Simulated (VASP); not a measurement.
Given:

```
CELL_PARAMETERS angstrom
      3.89489     0.00000     0.00000
      0.00000     3.89489     0.00000
      0.00000     0.00000     3.89489
ATOMIC_POSITIONS crystal
  Tl 0.00000 0.00000 0.00000
  Cl 0.50000 0.50000 0.50000
```

The numbers are results of B3LYP hybrid, VASP's PBE PAW potentials (set 64) (plane waves; VASP), not measurements. Numerical set-up: 520 eV cut-off, 6×6×6 Γ-centred mesh, Gaussian smearing of 0.050 eV, potentials Tl_d Cl.

**Question.** Give the stress tensor in GPa (positive for a compressed cell).

**Answer.** 
```
1.40  0.00  0.00
0.00  1.40  0.00
0.00  0.00  1.40
```
The pressure is its mean diagonal, 1.40 GPa.

The compound is TlCl in the CsCl type structure. It was relaxed first. The cell's shape comes from a PBE relaxation.
